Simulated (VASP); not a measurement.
Computed with RPBE GGA, VASP's PBE PAW potentials (set 64) (plane waves; VASP).

VASP ran on this input.

### INCAR
```
SYSTEM  =  HfS2
PREC  =  Accurate; ENCUT  =  520; LREAL  =  .FALSE.
LASPH  =  .TRUE.
EDIFF  =  1E-7; NELM  =  100; ALGO  =  Normal
LMAXMIX  =  6
ISMEAR  =  -5
GGA  =  RP
ISIF  =  2
LWAVE  =  .FALSE.; LCHARG  =  .TRUE.; LORBIT  =  11
NEDOS  =  601
LEFG  =  .TRUE.
```

**KPOINTS**
```
Automatic mesh
0
Gamma
8 8 4
0 0 0
```

**POSCAR**
```
HfS2
7.2438080
  0.2541059037  -0.4401243050   0.0000000000
  0.2541059037   0.4401243050   0.0000000000
  0.0000000000   0.0000000000   0.9999999425
Hf S
1 2
direct
  0.0000000000   0.0000000000   1.0000000000
  0.3333330000   0.6666670000   0.1992816783
  0.6666670000   0.3333330000   0.8007183217
```

POTCAR, in this order: Hf_pv S (PBE.64 set). Program: vasp_std.

Problem. What will the output report for the number of irreducible k-points (NKPTS), largest plane-wave count, number of space-group operations, FFT grid (NGX, NGY, NGZ)?

Solution. 
```json
{
  "number of irreducible k-points (NKPTS)": "35",
  "largest_plane_wave_count": "2307",
  "number_of_space_group_operations": "12",
  "FFT grid (NGX, NGY, NGZ)": "28 × 28 × 54"
}
```

The compound is HfS2 in the 1T layered structure. It was relaxed first, which changed the volume by +27 %, mostly because RPBE lacks the dispersion attraction between the layers: c grew from 5.85 Å in the starting cell to 7.24 Å, so this layer spacing is not realistic.
